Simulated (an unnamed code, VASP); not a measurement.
# SiS2 (1T-SiS2, 1 layer) in two plane-wave programs

One calculation is typed for both programs; each brings its own data sets. How far apart do they land? The structure shown is the start of the unnamed-code relaxation below; VASP solves that cell, so the two are compared at the walk's first step.

Method: plane waves, with VASP 6.6.1 beside it; PBE and PBE with D3(BJ), in the unnamed code.

## Step 1: The structure

The cell holds 3 atoms: 2 S and 1 Si. Cell: a = 3.300 Å, b = 3.300 Å, c = 18.789 Å, α = 90.0°, β = 90.0°, γ = 120.0°. Vacuum lies along c.

## Step 2: unnamed code: relaxation, PBE

The unnamed code runs on its default PAW (the set named soft_2) files.

The two programs are compared at the cell with which this relaxation starts, whose forces are those of its first step.

File input.yaml:

```yaml
crystal:
  lattice:
    - [3.3, 0.0, 0.0]
    - [-1.65, 2.8578838325, 0.0]
    - [0.0, 0.0, 18.788854382]
  atoms:
    - { symbol: S, position: [0.6666666667, 0.3333333333, 0.4523958634] }
    - { symbol: Si, position: [0.0, 0.0, 0.5] }
    - { symbol: S, position: [0.3333333333, 0.6666666667, 0.5476041366] }
kpoints:
  mp_grid: { grid: [12, 12, 1] }
hamiltonian:
  xc: pbe
scf:
  occupations: { method: fermi_dirac, width: 0.05 }
  convergence: { dr2_threshold: 1.0e-08 }
efield:
  axis: 3
  dipole_correction: true
  ramp_position: 0.97
  ramp_width: 0.04
relax:
  f_tol: 0.01
  cell: { fix: [c, alpha, beta] }
output:
  write_potential: true
  write_density: true
  volumetric_format: npy
```

Command:

```bash
> dft run input.yaml --threads 4 --pin off --max-ram 8192MiB --backend cpu --events-out ev --progress --plain --runs-dir out
```

Numbers of over 12 decimals in the logs are rounded to 6 here.

The program printed:

```text
Warning: relax.cell: scf.convergence.dr2_threshold = 1e-8 eV is looser than the 3e-10 eV advised for a relaxation that steers and ends on the stress (1e-10 eV for each atom of the cell: 3). What an SCF threshold leaves in a stress goes as its square root, and in the free energy as the threshold itself, and one threshold admits the most on a small cell: [figures from the program's tests cut] Set scf.convergence.dr2_threshold to 3e-10 eV or tighter. The threshold is an SCF's pass mark: one that does not reach it within its budget of iterations ends unconverged, or closes short of it on a stop that the run arms, and scf.convergence.dr2_threshold's page says what that costs each kind of run
Engine: dft, aarch64-unknown-linux-gnu
Pseudopotentials: kind: paw
Pseudopotential: S, paw, valence charge 6, recommended cutoff 420 eV (normal), S.paw
Pseudopotential: Si, paw, valence charge 4, recommended cutoff 420 eV (normal), Si.paw
Functional definition: PBE
  parameter kappa = 0.804
  parameter beta = 0.066725
  exchange = pbe_x(kappa = kappa, mu = beta*pi^2/3)
  correlation = pbe_c(beta = beta)
Crystal: 3 atoms, lattice volume = 177.198 Å³
Basis set: ecut = 420 eV, 3519 PW (Γ), exchange–correlation on 48×48×256 points (8 copies of the dense FFT grid, shifted against one another)
Bands: 12, of which v1, the nominal top of the filled ones, is band 8 counted from 1 (7 counted from 0)
Symmetry: 6 space group operations
k-points: 19 of 144 (time reversal used)
Non-local potential: S, projectors of the file, l = 0: 2, l = 1: 2, l = 2: 2
Non-local potential: Si, projectors of the file, l = 0: 2, l = 1: 2, l = 2: 2
PAW form: soft (Blöchl's): semilocal exchange-correlation on the pseudo side does not see the compensation charge
PAW one-centre angular grid: S, 110 points (default); XC on 64 Gauss nodes
PAW one-centre angular grid: Si, 110 points (default); XC on 64 Gauss nodes
Initial density: superposition of atomic densities (neutral atoms: chi_scale 0, normalization atom), corrected by the library's trained network
Initial wavefunctions: pseudopotential atomic-orbital guess
Functional: x = pbe(κ = 0.804, μ = 0.219515), c = pbe(β = 0.066725)
SCF iter   1: F=—  HF=-2438.689965 eV  |F-HF|=—  |Δ(HF+E_count)|=         —  Δρ=2.82e-3  dr2=8.80e-3  ethr=1.77e-3  p=0.000 e·Å  D=1.79e-4 V/Å  ΔV_dip=-0.00 eV  dr2_dipole=1.18e-7  V_vac-E_F(+/−)=4.77/4.77 eV  ⟨swp⟩=9.5  Hψ=2264  notcnv=0
efield: sawtooth ramp at fractional position 0.9700 (set: `efield.ramp_position`, or a place that a band, a saddle search or an elastic batch's reference lends), width 0.0400; the density the first Hamiltonian is built on has a dipole p = 0.000 e·Å; the dipole correction subtracts the counter field D = 1.79e-4 V/Å, which shifts the + side's vacuum level by -0.00 eV against the − side's; the planar-averaged density in the ramp window peaks in size at 2.3e-5 e/Å³
preconditioner: auto → none  [insulator: Δε(μ)=1.672 eV  Ē_g=11.965 eV  σ=0.050 eV  W_gap=1.00  n_scr=10 (ndim 8)  ℏωp=11.2 eV  f_vac=0.693  D(μ)=0.00/eV (n_scr^D=0)  ε∞_Penn≈1.9]
SCF iter   2: F=—  HF=-2438.686883 eV  |F-HF|=—  |Δ(HF+E_count)|=   3.08e-3  Δρ=1.18e-3  dr2=1.40e-3  ethr=5.50e-5  p=-0.000 e·Å  D=-6.72e-5 V/Å  ΔV_dip=0.00 eV  dr2_dipole=2.80e-7  V_vac-E_F(+/−)=4.75/4.75 eV  ⟨swp⟩=3.3  Hψ=617  notcnv=0
SCF iter   3: F=—  HF=-2438.687796 eV  |F-HF|=—  |Δ(HF+E_count)|=   9.13e-4  Δρ=4.11e-4  dr2=6.04e-4  ethr=8.76e-6  p=0.001 e·Å  D=5.51e-4 V/Å  ΔV_dip=-0.01 eV  dr2_dipole=5.60e-6  V_vac-E_F(+/−)=4.79/4.80 eV  ⟨swp⟩=2.9  Hψ=475  notcnv=0
SCF iter   4: F=—  HF=-2438.687831 eV  |F-HF|=—  |Δ(HF+E_count)|=   3.47e-5  Δρ=1.16e-4  dr2=6.53e-5  ethr=3.77e-6  p=-0.001 e·Å  D=-7.59e-4 V/Å  ΔV_dip=0.01 eV  dr2_dipole=1.16e-5  V_vac-E_F(+/−)=4.78/4.76 eV  ⟨swp⟩=2.1  Hψ=363  notcnv=0
SCF iter   5: F=—  HF=-2438.687873 eV  |F-HF|=—  |Δ(HF+E_count)|=   4.24e-5  Δρ=8.16e-5  dr2=5.96e-5  ethr=4.08e-7  p=0.001 e·Å  D=8.09e-4 V/Å  ΔV_dip=-0.02 eV  dr2_dipole=1.27e-5  V_vac-E_F(+/−)=4.76/4.78 eV  ⟨swp⟩=3.2  Hψ=436  notcnv=0
SCF iter   6: F=—  HF=-2438.687869 eV  |F-HF|=—  |Δ(HF+E_count)|=   4.00e-6  Δρ=4.04e-5  dr2=1.34e-5  ethr=3.72e-7  p=0.000 e·Å  D=3.52e-4 V/Å  ΔV_dip=-0.01 eV  dr2_dipole=2.83e-6  V_vac-E_F(+/−)=4.77/4.77 eV  ⟨swp⟩=1.5  Hψ=247  notcnv=0
SCF iter   7: F=—  HF=-2438.687875 eV  |F-HF|=—  |Δ(HF+E_count)|=   5.83e-6  Δρ=8.26e-6  dr2=2.84e-7  ethr=8.40e-8  p=0.000 e·Å  D=5.30e-5 V/Å  ΔV_dip=-0.00 eV  dr2_dipole=4.37e-8  V_vac-E_F(+/−)=4.77/4.77 eV  ⟨swp⟩=2.1  Hψ=274  notcnv=0
[...]
SCF iter   5: F=—  HF=-2441.597571 eV  |F-HF|=—  |Δ(HF+E_count)|=   4.51e-5  Δρ=3.40e-5  dr2=1.62e-5  ethr=4.11e-8  p=-0.000 e·Å  D=-3.99e-4 V/Å  ΔV_dip=0.01 eV  dr2_dipole=4.50e-6  V_vac-E_F(+/−)=5.76/5.75 eV  ⟨swp⟩=2.3  Hψ=405  notcnv=0
SCF iter   6: F=—  HF=-2441.597569 eV  |F-HF|=—  |Δ(HF+E_count)|=   2.55e-6  Δρ=8.94e-6  dr2=5.60e-7  ethr=4.11e-8  p=0.000 e·Å  D=6.98e-5 V/Å  ΔV_dip=-0.00 eV  dr2_dipole=1.28e-7  V_vac-E_F(+/−)=5.76/5.76 eV  ⟨swp⟩=2.1  Hψ=281  notcnv=0
SCF iter   7: F=—  HF=-2441.597568 eV  |F-HF|=—  |Δ(HF+E_count)|=   8.76e-8  Δρ=2.52e-6  dr2=1.33e-8  ethr=3.50e-9  p=0.000 e·Å  D=6.34e-6 V/Å  ΔV_dip=-0.00 eV  dr2_dipole=1.32e-9  V_vac-E_F(+/−)=5.76/5.76 eV  ⟨swp⟩=2.4  Hψ=299  notcnv=0
SCF iter   8: F=-2441.597568 eV  HF=-2441.597568 eV  |F-HF|=4.32e-10  |Δ(HF+E_count)|=   1.33e-9  Δρ=6.06e-7  dr2=6.83e-10  ethr=6.25e-11  p=-0.000 e·Å  D=-9.96e-8 V/Å  ΔV_dip=0.00 eV  dr2_dipole=1.60e-13  V_vac-E_F(+/−)=5.76/5.76 eV  ⟨swp⟩=9.9  Hψ=1576  notcnv=0
SCF 5 converged in 8 iterations: F = -2441.597568 eV  dr2 = 6.83e-10
relax step   5: F+E_penalty+E_count = -2441.59756848 eV  Δ(F+E_penalty+E_count) = -1.836e-2 eV  max|allowed force component| = 6.205e-4 eV/Å  Δτ_max = 0.0352 Å  P = +0.011 GPa  Ω = 177.196 Å³  energy of the carried Pulay correction = +7.469e-8 eV  fix = [c, alpha, beta]  reactions: c +0.000 GPa  (8 SCF iters, accepted)
Initial wavefunctions: pseudopotential atomic-orbital guess (no wavefunctions were taken with the density)
iter 1 solved again at ethr=7.74e-7 eV; its pass at ethr=3.10e-3 eV (dr2=1.24e-4 eV) is discarded
SCF iter   1: F=—  HF=-2441.597525 eV  |F-HF|=—  |Δ(HF+E_count)|=         —  Δρ=7.38e-7  dr2=9.92e-10  ethr=7.74e-7  p=-0.000 e·Å  D=-9.96e-8 V/Å  ΔV_dip=0.00 eV  dr2_dipole=1.40e-13  V_vac-E_F(+/−)=5.76/5.76 eV  ⟨swp⟩=3.3  Hψ=2855  notcnv=0
efield: sawtooth ramp at fractional position 0.9700 (set: `efield.ramp_position`, or a place that a band, a saddle search or an elastic batch's reference lends), width 0.0400; the density the first Hamiltonian is built on has a dipole p = -0.000 e·Å; the dipole correction subtracts the counter field D = -9.96e-8 V/Å, which shifts the + side's vacuum level by +0.00 eV against the − side's; the planar-averaged density in the ramp window peaks in size at 6.0e-8 e/Å³
eigensolver tolerance schedule: the retry pair's looser diagonalisation over-reported the residual by 124775.00 of it (diagonalisation noise at an unbounded share of the residual, at the tolerance the schedule requests for it); recorded, not acted on — ethr = c·dr2/N_el stays at c = 1.0e-1
preconditioner: auto → none  [insulator: Δε(μ)=1.407 eV  Ē_g=10.808 eV  σ=0.050 eV  W_gap=1.00  n_scr=10 (ndim 8)  ℏωp=11.2 eV  f_vac=0.650  D(μ)=0.00/eV (n_scr^D=0)  ε∞_Penn≈2.1]
SCF iter   2: F=—  HF=-2441.597568 eV  |F-HF|=—  |Δ(HF+E_count)|=   4.32e-5  Δρ=6.76e-7  dr2=2.44e-9  ethr=6.20e-12  p=0.000 e·Å  D=1.67e-7 V/Å  ΔV_dip=-0.00 eV  dr2_dipole=3.53e-12  V_vac-E_F(+/−)=5.76/5.76 eV  ⟨swp⟩=16.0  Hψ=2384  notcnv=0
SCF iter   3: F=-2441.597568 eV  HF=-2441.597568 eV  |F-HF|=1.02e-10  |Δ(HF+E_count)|=  5.68e-10  Δρ=2.99e-7  dr2=1.81e-10  ethr=6.20e-12  p=-0.000 e·Å  D=-4.37e-7 V/Å  ΔV_dip=0.00 eV  dr2_dipole=2.34e-12  V_vac-E_F(+/−)=5.76/5.76 eV  ⟨swp⟩=6.8  Hψ=1436  notcnv=0
SCF 6 converged in 3 iterations: F = -2441.597568 eV  dr2 = 1.81e-10
relax step   6: F+E_penalty+E_count = -2441.59756848 eV  Δ(F+E_penalty+E_count) = -1.637e-10 eV  max|allowed force component| = 6.226e-4 eV/Å  Δτ_max = 0.0000 Å  P = +0.009 GPa  Ω = 177.196 Å³  fix = [c, alpha, beta]  reactions: c -0.001 GPa  stress off target by 1.42e-2 GPa on what of the cell is left free  SCF on the basis re-selected at this cell (its energy is not comparable with the rows above)  (3 SCF iters)
basis re-selected at this cell: Δ(F+E_penalty+E_count) = -1.637e-10 eV, ΔP = -0.002 GPa vs the last step (what re-selecting the basis moved, of the pressure what is left beyond the Pulay correction that the steps carried, after the strain that the cell walked since its last selection, with what the two solves' SCF thresholds leave and, on support functions, any second-order correction that the steps lacked; it is no  [...]
WARN: The input density's exchange-correlation potential varies sharply where the density is thin. Do not read a vacuum level from v_tot or v_xc, or from such a field of the output density. On a cell that repeats whose density bears no net charge and no dipole along the vacuum's axis use v_es (v_loc + v_h of the components); under efield.dipole_correction with no amplitude use v_es + v_field, which holds any external [...]
SCF converged after 3 iterations
Free energy (F): -2441.597568 eV
Harris-Foulkes:  -2441.597568 eV  (|F-HF|=1.02e-10)
Internal energy: -2441.597568 eV  (E = F + TS)
E sigma→0 (E₀):  -2441.597568 eV
Entropy (-TS):   -0.000000 eV (-0.000 meV/atom)
Fermi energy:    -1.890744 eV
Dipole field:    D = 0.000002 V/Å  (p = 0.000002 e·Å, saw-weighted, corrected)
Work function:   Φ+ = 5.7564 eV   Φ− = 5.7565 eV
Levels:          The Fermi level and band energies are counted from a zero that moves with the ramp; work functions are not
--- Per-component energies (eV) ---
  E_band       = -129.288042
  E_kinetic    = 258.511399
  E_local      = -4705.222673  (includes V_loc(G=0)·N_el)
  E_nonlocal   = 80.386955
  E_hartree    = 2236.467230
  E_xc         = -250.759499
  E_vxc        = -223.589409  (∫ρ·V_xc dr)
  E_paw        = -1713.177803  (= ΣΔE_a)
  E_vpaw       = -12.309141  (= ΣTr[D̂ρ^β])
  E_aug_tail   = 0.000008  (compensation charges beyond the density's cutoff)
  E_efield     = 0.000000  (sawtooth field / dipole correction)
  E_vefield    = -0.000005  (∫n·V_field dr)
  E_ewald      = 1652.196814
  E_smearing   = -0.000000  (= −TS)
  E_closure    = 0.000000  (closes the sum)
  Σ components = -2441.597568   (vs F -2441.597568, Δ=0.00e0)
--- Forces (eV/Å), atoms counted from 1 ---
  atom   1  S     -0.00000000    -0.00000000     0.00061911
  atom   2  Si     0.00000000     0.00000000     0.00000296
  atom   3  S      0.00000000     0.00000000    -0.00062294
  max |Σ_I F_I| component: 8.62e-7 eV/Å
--- Stress (GPa, compression-positive) ---
        0.014180       0.000000       0.000000
        0.000000       0.014180       0.000000
        0.000000       0.000000      -0.001474
  P = ⅓ Tr σ = 0.0090 GPa (0.090 kbar)
--- Band table (eV; the first three rows and the last of 19) ---
  k-point 0: bands = [... 4 lower, -3.0452, -3.0452, -2.9861, -2.9861, 1.2281, 1.9305, 2.5911, 2.5911]
  k-point 1: bands = [... 4 lower, -3.6478, -3.5820, -3.1906, -2.6680, 1.5160, 2.3003, 2.7265, 2.7932]
  k-point 2: bands = [... 4 lower, -4.2047, -4.1288, -3.5576, -2.6192, 1.0525, 2.8338, 3.3341, 3.6074]
  k-point 18: bands = [... 4 lower, -7.3888, -6.9099, -3.6336, -3.6336, 0.5502, 3.9421, 3.9421, 5.2395]
--- Relaxed structure (5 steps of the walk, 4 accepted, 1 SCFs on fresh bases) ---
  F+E_penalty+E_count = -2441.59756848 eV   max|allowed force component| = 6.226e-4 eV/Å   (the final SCF, on the basis selected at the relaxed cell)
  cell:  # Å, volume = 177.1958 Å³
    - [3.299979, 0, 0]
    - [-1.649990, 2.857866, 0]
    - [0, 0, 18.788854382]
  atoms:
    - { symbol: S, position: [0.666667, 0.333333, 0.429541] }
    - { symbol: Si, position: [0, 0, 0.500000] }
    - { symbol: S, position: [0.333333, 0.666667, 0.570459] }
```

The job ended after 6.9 s (4 threads of Arm Neoverse V2, shared host; peak memory 0.39 GiB).

## Step 3: VASP: single point, PBE, start cell

The same cell, functional, mesh and smearing now go to VASP, with its own data sets.

Lines of VASP's logs that name or quote its potential files are left out.

File INCAR:

```
SYSTEM = SiS2
PREC = Accurate
ENCUT = 400
EDIFF = 1E-06
NELM = 120
ISMEAR = -1
SIGMA = 0.05
LREAL = .FALSE.
ALGO = Normal
GGA = PE
NBANDS = 14
LORBIT = 11
LWAVE = .FALSE.
LCHARG = .FALSE.
ISIF = 2
LDIPOL = .TRUE.
IDIPOL = 3
DIPOL = 0.5 0.5 0.5
LVHAR = .TRUE.
LASPH = .TRUE.
GGA_COMPAT = .FALSE.
EFERMI = MIDGAP
NELMDL = -8
KPAR = 2
```

File POSCAR:

```
SiS2
1.0
    3.3000000000      0.0000000000      0.0000000000
   -1.6500000000      2.8578840000      0.0000000000
    0.0000000000      0.0000000000     18.7888540000
S Si
2 1
Direct
    0.6666666667      0.3333333333      0.4523958726
    0.3333333333      0.6666666667      0.5476041274
    0.0000000000      0.0000000000      0.5000000000
```

File KPOINTS:

```
Automatic mesh
0
Gamma
12 12 1
0 0 0
```

PAW data sets: S and Si (PBE family, release 64).

Command:

```bash
> mpirun -np 2 vasp_std
```

The program printed:

```text
[banner, memory and clock lines left out]
running    2 mpi-ranks, on    1 nodes
 distrk:  each k-point on    1 cores,    2 groups
 distr:  one band on    1 cores,    1 groups

 POSCAR found type information on POSCAR S Si
 POSCAR found :  2 types and       3 ions
 LDA part: xc-table for (Slater+PW92), standard interpolation
 POSCAR, INCAR and KPOINTS ok, starting setup
 FFT: planning ... GRIDC
 FFT: planning ... GRID_SOFT
 FFT: planning ... GRID
 WAVECAR not read
 entering main loop
       N       E                     dE             d eps       ncg     rms          rms(c)
DAV:   1     0.122362301577E+03    0.12236E+03   -0.48674E+03   532   0.687E+02
DAV:   2    -0.344877071631E+00   -0.12271E+03   -0.11273E+03   880   0.161E+02
DAV:   3    -0.127008798617E+02   -0.12356E+02   -0.12180E+02   712   0.622E+01
DAV:   4    -0.130165458569E+02   -0.31567E+00   -0.31427E+00   726   0.117E+01
DAV:   5    -0.130273462231E+02   -0.10800E-01   -0.10799E-01   792   0.206E+00
DAV:   6    -0.130275772176E+02   -0.23099E-03   -0.23098E-03   760   0.288E-01
DAV:   7    -0.130275887351E+02   -0.11518E-04   -0.11518E-04   832   0.542E-02
DAV:   8    -0.130275892136E+02   -0.47852E-06   -0.47851E-06   684   0.895E-03    0.184E+01
DAV:   9    -0.125268018892E+02    0.50079E+00   -0.60465E-01   730   0.490E+00    0.108E+01
DAV:  10    -0.124405967473E+02    0.86205E-01   -0.65512E-01   730   0.479E+00    0.207E+00
DAV:  11    -0.124267885843E+02    0.13808E-01   -0.63622E-02   676   0.177E+00    0.756E-01
DAV:  12    -0.124254571010E+02    0.13315E-02   -0.83480E-03   718   0.564E-01    0.380E-01
DAV:  13    -0.124249661372E+02    0.49096E-03   -0.15104E-03   688   0.254E-01    0.823E-02
DAV:  14    -0.124249700810E+02   -0.39438E-05   -0.25710E-04   750   0.104E-01    0.108E-01
[...]
DAV:  19    -0.124255113570E+02   -0.24581E-04   -0.21576E-06   656   0.847E-03    0.788E-03
DAV:  20    -0.124255275836E+02   -0.16227E-04   -0.12684E-06   546   0.472E-03    0.881E-03
DAV:  21    -0.124255368473E+02   -0.92636E-05   -0.17906E-06   610   0.450E-03    0.402E-03
DAV:  22    -0.124255512979E+02   -0.14451E-04   -0.67217E-07   610   0.302E-03    0.402E-03
DAV:  23    -0.124255574146E+02   -0.61167E-05   -0.19846E-07   602   0.169E-03    0.149E-03
DAV:  24    -0.124255621027E+02   -0.46881E-05   -0.22402E-07   564   0.129E-03    0.684E-04
DAV:  25    -0.124255639244E+02   -0.18216E-05   -0.74071E-08   542   0.867E-04    0.122E-03
DAV:  26    -0.124255642342E+02   -0.30981E-06   -0.28582E-08   506   0.437E-04
   1 F= -.12425564E+02 E0= -.12425564E+02  d E =-.110633E-07
```

Parts of OUTCAR (step 3):

```text
ion  position               nearest neighbor table
   1  0.667  0.333  0.452-   3 2.10   3 2.10   3 2.10   2 2.61   2 2.61   2 2.61
   2  0.333  0.667  0.548-   3 2.10   3 2.10   3 2.10   1 2.61   1 2.61   1 2.61
   3  0.000  0.000  0.500-   1 2.10   2 2.10   1 2.10   2 2.10   1 2.10   2 2.10

  LATTYP: Found a hexagonal cell.
 ALAT       =     3.3000000000
 C/A-ratio  =     5.6935921212

 Subroutine GETGRP returns: Found 12 space group operations
 (whereof 12 operations were pure point group operations)

The static configuration has the point symmetry D_3d.

 Found     19 irreducible k-points:

   k-points           NKPTS =     19   k-points in BZ     NKDIM =     19   number of bands    NBANDS=     14

   dimension x,y,z NGX =    24 NGY =   24 NGZ =  126
   dimension x,y,z NGXF=    48 NGYF=   48 NGZF=  252

   ENCUT  =  400.0 eV  29.40 Ry    5.42 a.u.   5.38  5.38 30.64*2*pi/ulx,y,z

   NELECT =      16.0000    total number of electrons

 k-points in reciprocal lattice and weights: Automatic mesh
   0.00000000  0.00000000  0.00000000       0.007
   0.08333333 -0.00000000  0.00000000       0.042
   0.16666667  0.00000000  0.00000000       0.042
   0.25000000  0.00000000  0.00000000       0.042
   0.33333333  0.00000000  0.00000000       0.042
   0.41666667  0.00000000  0.00000000       0.042
   0.50000000  0.00000000  0.00000000       0.021
   0.08333333  0.08333333  0.00000000       0.042
   0.16666667  0.08333333  0.00000000       0.083
[...]
0.33333333  0.25000000  0.00000000       0.083
   0.33333333  0.33333333  0.00000000       0.014

 dipolmoment           0.000000      0.000000     -0.000000 electrons x Angstroem

 average (electrostatic) potential at core
       1 -93.7002       2 -93.7002       3 -91.9073

 E-fermi :  -1.3095

 k-point     1 :       0.0000    0.0000    0.0000
  band No.  band energies     occupation
    ...
      4      -5.8002      2.00000
      5      -5.8002      2.00000
      6      -5.1314      2.00000
      7      -5.1314      2.00000
      8      -2.7366      2.00000
      9       0.6763      0.00000
     10       0.8448      0.00000
     11       2.4728      0.00000
     12       2.4728      0.00000
     13       2.8970      0.00000
    ...

 k-point     2 :       0.0833   -0.0000    0.0000
  band No.  band energies     occupation
    ...
      4      -6.8397      2.00000
      5      -6.4115      2.00000
      6      -5.1081      2.00000
      7      -4.5432      2.00000
      8      -2.3917      2.00000
      9       0.9670      0.00000
     10       1.2919      0.00000
     11       2.1137      0.00000
     12       2.4000      0.00000
     13       3.0693      0.00000
    ...

 k-point     3 :       0.1667    0.0000    0.0000
  band No.  band energies     occupation
    ...
      4      -7.1809      2.00000
      5      -6.9428      2.00000
      6      -5.5631      2.00000
      7      -3.9042      2.00000
      8      -2.1862      2.00000
      9       0.8474      0.00000
     10       1.7907      0.00000
     11       2.5626      0.00000
     12       2.9743      0.00000
     13       3.3609      0.00000
    ...

  Total       13.4877000     13.4877016     11.4296155      0.0000000     -0.0000000      0.0000000
  in kB      121.9522034    121.9522177    103.3435497      0.0000000     -0.0000000      0.0000000
  external PRESSURE =     115.7493236 kB  Pullay stress =       0.0000000 kB

  energy-cutoff  :      400.00
  volume of cell :      177.20
      direct lattice vectors                 reciprocal lattice vectors
     3.300000000  0.000000000  0.000000000     0.303030303  0.174954617  0.000000000
    -1.650000000  2.857884000  0.000000000     0.000000000  0.349909234  0.000000000
     0.000000000  0.000000000 18.788854000     0.000000000  0.000000000  0.053223044

 POSITION                                       TOTAL-FORCE (eV/Angst)
 -----------------------------------------------------------------------------------
      1.65000      0.95263      8.50000         0.000000      0.000000     -6.404445
     -0.00000      1.90526     10.28885        -0.000000     -0.000000      6.404445
      0.00000      0.00000      9.39443         0.000000      0.000000      0.000000
 -----------------------------------------------------------------------------------
    total drift:                                0.000000     -0.000000      0.000000

  FREE ENERGIE OF THE ION-ELECTRON SYSTEM (eV)
  ---------------------------------------------------
  free  energy   TOTEN  =       -12.4255642342 eV

  energy  without entropy=      -12.4255642231  energy(sigma->0) =      -12.42556423

 vacuum level on the upper side and lower side of the slab         3.449         3.449

 total charge
# of ion       s       p       d       tot
------------------------------------------
    1        1.350   2.566   0.000   3.916
    2        1.350   2.566   0.000   3.916
    3        0.682   0.993   0.000   1.675
--------------------------------------------------
tot          3.382   6.124   0.000   9.506

[... 3 further parts left out ...]
```

(Part 1 of 2 ends here.)

[Lines on the potential files, build, host, timing and source positions are cut from VASP's logs without a mark.]

[Logs are printed without paths, hosts, clocks, repeated set-up lines and the standing remarks that a program may print on its own settings, such as how far it seeks lower states.]

[Hosts, paths, dates, database ids (printed as entryN), source tags and the programs' standing remarks are cut or masked in the printed files.]

[VASP runs that did not converge can be left out without a line of their own.]
